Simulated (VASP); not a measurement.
Computed with PBE GGA, VASP's PBE PAW potentials (set 64) (plane waves; VASP).

A VASP calculation is set up with these files.

**POSCAR**
```
Y
1
    1.5784739723    -2.7339977219     0.0000000000
    1.5784739723     2.7339977219    -0.0000000000
    0.0000000000     0.0000000000     5.0125610952
Y
2
Direct
  0.3333330000   0.6666670000   0.2500000000
  0.6666670000   0.3333330000   0.7500000000
```

### KPOINTS
```
K-points
0
Gamma
  13 13 7
```

### INCAR
```
! general
SYSTEM  = Y
PREC    = Accurate
ENCUT   = 500
LREAL   = .FALSE.
LASPH   = .TRUE.

! electronic loop
EDIFF   = 1E-6
NELM    = 100
ALGO    = Normal
LMAXMIX = 4

! smearing
ISMEAR  = 1
SIGMA   = 0.1

! functional
GGA     = PE

! ions
IBRION  = 2
NSW     = 40
ISIF    = 3
EDIFFG  = -0.02
PSTRESS = 300

! output
LWAVE   = .FALSE.
LCHARG  = .FALSE.
```

POTCAR, in this order: Y_sv (PBE.64 set). Program: vasp_std.

The resulting files:

OUTCAR:
```
 ion  position               nearest neighbor table
   1  0.333  0.667  0.250-   2 3.10   2 3.10   2 3.10   2 3.10   2 3.10   2 3.10
   2  0.667  0.333  0.750-   1 3.10   1 3.10   1 3.10   1 3.10   1 3.10   1 3.10
  LATTYP: Found a hexagonal cell.
 ALAT       =     3.1569484672
 C/A-ratio  =     1.5877867971
 Subroutine PRICEL returns:
 Original cell was already a primitive cell.
 Subroutine GETGRP returns: Found 24 space group operations
The static configuration has the point symmetry D_3d.
 The point group associated with its full space group is D_6h.
The dynamic configuration has the point symmetry D_3d.
 Subroutine INISYM returns: Found 24 space group operations
 Subroutine IBZKPT returns following result:
 Found     84 irreducible k-points:

 Following reciprocal coordinates:
            Coordinates               Weight
  0.000000  0.000000  0.000000      1.000000
  0.076923  0.000000  0.000000      6.000000
  0.153846  0.000000  0.000000      6.000000
  0.230769 -0.000000  0.000000      6.000000
  0.307692  0.000000  0.000000      6.000000
  0.384615 -0.000000  0.000000      6.000000
  0.461538  0.000000  0.000000      6.000000
  0.076923  0.076923  0.000000      6.000000
  0.153846  0.076923  0.000000     12.000000
  0.230769  0.076923  0.000000     12.000000
  0.307692  0.076923  0.000000     12.000000
  0.384615  0.076923  0.000000     12.000000
  0.461538  0.076923  0.000000      6.000000
  0.153846  0.153846  0.000000      6.000000
  0.230769  0.153846  0.000000     12.000000
  0.307692  0.153846  0.000000     12.000000
  0.384615  0.153846  0.000000     12.000000
  0.230769  0.230769  0.000000      6.000000
  0.307692  0.230769  0.000000     12.000000
  0.384615  0.230769  0.000000      6.000000
  0.307692  0.307692  0.000000      6.000000
  0.000000  0.000000  0.142857      2.000000
...
```

**OSZICAR**
```
       N       E                     dE             d eps       ncg     rms          rms(c)
DAV:   1     0.888133313323E+02    0.88813E+02   -0.11865E+04  2520   0.143E+03
DAV:   2    -0.451241604492E+01   -0.93326E+02   -0.92406E+02  3172   0.289E+02
DAV:   3    -0.111916066315E+02   -0.66792E+01   -0.65935E+01  4425   0.484E+01
DAV:   4    -0.113300252845E+02   -0.13842E+00   -0.13840E+00  2686   0.811E+00
DAV:   5    -0.113346036036E+02   -0.45783E-02   -0.45779E-02  3546   0.961E-01    0.411E+01
DAV:   6    -0.112109623890E+02    0.12364E+00   -0.33663E-01  2912   0.453E+00    0.252E+01
DAV:   7    -0.112813317061E+02   -0.70369E-01   -0.74293E-01  4200   0.571E+00    0.218E+00
DAV:   8    -0.112706021503E+02    0.10730E-01   -0.11241E-01  2949   0.235E+00    0.831E-01
DAV:   9    -0.112714351818E+02   -0.83303E-03   -0.69621E-03  2944   0.709E-01    0.424E-01
DAV:  10    -0.112713506112E+02    0.84571E-04   -0.34323E-04  3873   0.103E-01    0.596E-02
DAV:  11    -0.112713527441E+02   -0.21329E-05   -0.32368E-05  2759   0.504E-02    0.189E-02
DAV:  12    -0.112713518367E+02    0.90744E-06   -0.53678E-06  2793   0.230E-02
   1 F= -.31704024E+01 E0= -.31706096E+01  d E =-.317040E+01
       N       E                     dE             d eps       ncg     rms          rms(c)
DAV:   1    -0.113118179611E+02   -0.40465E-01   -0.20170E-01  2744   0.363E+00    0.537E-01
DAV:   2    -0.113079849550E+02    0.38330E-02   -0.12753E-02  2852   0.821E-01    0.308E-01
DAV:   3    -0.113065403772E+02    0.14446E-02   -0.69004E-03  3989   0.533E-01    0.196E-01
DAV:   4    -0.113067040415E+02   -0.16366E-03   -0.41218E-04  2737   0.144E-01    0.939E-02
DAV:   5    -0.113067633514E+02   -0.59310E-04   -0.42252E-04  4133   0.102E-01    0.217E-02
DAV:   6    -0.113067652311E+02   -0.18797E-05   -0.12422E-05  2644   0.307E-02    0.494E-03
DAV:   7    -0.113067651562E+02    0.74906E-07   -0.60690E-07  1554   0.713E-03
   2 F= -.31709548E+01 E0= -.31710374E+01  d E =-.552405E-03
       N       E                     dE             d eps       ncg     rms          rms(c)
DAV:   1    -0.113061194573E+02    0.64577E-03   -0.71817E-05  2828   0.678E-02    0.104E-02
DAV:   2    -0.113061177549E+02    0.17024E-05   -0.46678E-06  2660   0.158E-02    0.611E-03
DAV:   3    -0.113061170261E+02    0.72875E-06   -0.23264E-06  1953   0.105E-02
   3 F= -.31709546E+01 E0= -.31710395E+01  d E =-.552148E-03
       N       E                     dE             d eps       ncg     rms          rms(c)
DAV:   1    -0.112872720269E+02    0.18846E-01   -0.14591E-01  2751   0.311E+00    0.419E-01
DAV:   2    -0.112847289177E+02    0.25431E-02   -0.63567E-03  2849   0.613E-01    0.207E-01
DAV:   3    -0.112838886465E+02    0.84027E-03   -0.41210E-03  3901   0.419E-01    0.130E-01
DAV:   4    -0.112839583670E+02   -0.69720E-04   -0.15666E-04  2688   0.102E-01    0.695E-02
DAV:   5    -0.112839947079E+02   -0.36341E-04   -0.17634E-04  3399   0.745E-02    0.148E-02
DAV:   6    -0.112839938968E+02    0.81109E-06   -0.77664E-06  2785   0.221E-02
   4 F= -.31713697E+01 E0= -.31713758E+01  d E =-.415145E-03
```

**OUTCAR**
```
------------------------ aborting loop because EDIFF is reached ----------------------------------------
  FORCE on cell =-STRESS in cart. coord.  units (eV):
  Direction    XX          YY          ZZ          XY          YZ          ZX
  --------------------------------------------------------------------------------------
  Total        8.0804980      8.0805052      8.1127234      0.0000000      0.0000000      0.0000000
  in kB      298.8119933    298.8122577    300.0036706      0.0000000      0.0000000      0.0000000
  external PRESSURE =      -0.7906928 kB  Pullay stress =     300.0000000 kB
  volume of cell :       43.33
      direct lattice vectors                 reciprocal lattice vectors
     1.573593711 -2.725545465 -0.000000000     0.317744025 -0.183449517  0.000000000
     1.573593711  2.725545465 -0.000000000     0.317744025  0.183449517  0.000000000
    -0.000000000 -0.000000000  5.050968356     0.000000000  0.000000000  0.197981838
 POSITION                                       TOTAL-FORCE (eV/Angst)
 -----------------------------------------------------------------------------------
      1.57359      0.90852      1.26274        -0.000000     -0.000000      0.000000
      1.57359     -0.90852      3.78823         0.000000      0.000000     -0.000000
 -----------------------------------------------------------------------------------
    total drift:                               -0.000030      0.000447     -0.000008
  FREE ENERGIE OF THE ION-ELECTRON SYSTEM (eV)
  ---------------------------------------------------
  free  energy   TOTEN  =       -11.2839938968 eV

  energy  without entropy=      -11.2840123118  energy(sigma->0) =      -11.28400004
  enthalpy is  TOTEN    =        -3.1713697112 eV   P V=        8.1126241856

 reached required accuracy - stopping structural energy minimisation
```
(Selected blocks of OUTCAR.)

**CONTCAR**
```
Y
   1.00000000000000
     1.5735937114781824   -2.7255454646268888   -0.0000000000000000
     1.5735937114781824    2.7255454646268888   -0.0000000000000000
    -0.0000000000000000   -0.0000000000000000    5.0509683561847609
  Y
     2
Direct
     0.3333330000000032    0.6666669999999968    0.2500000000000000
     0.6666669999999968    0.3333330000000032    0.7500000000000000
```

The crystal is elemental Y in the hcp structure, its stable phase at ambient pressure. At 30 GPa real yttrium has changed to other close-packed stackings, so this is hcp squeezed past its range of stability. This run relaxes it under an external pressure of 30 GPa. Symmetry was kept, so distortions that lower it aren't found.
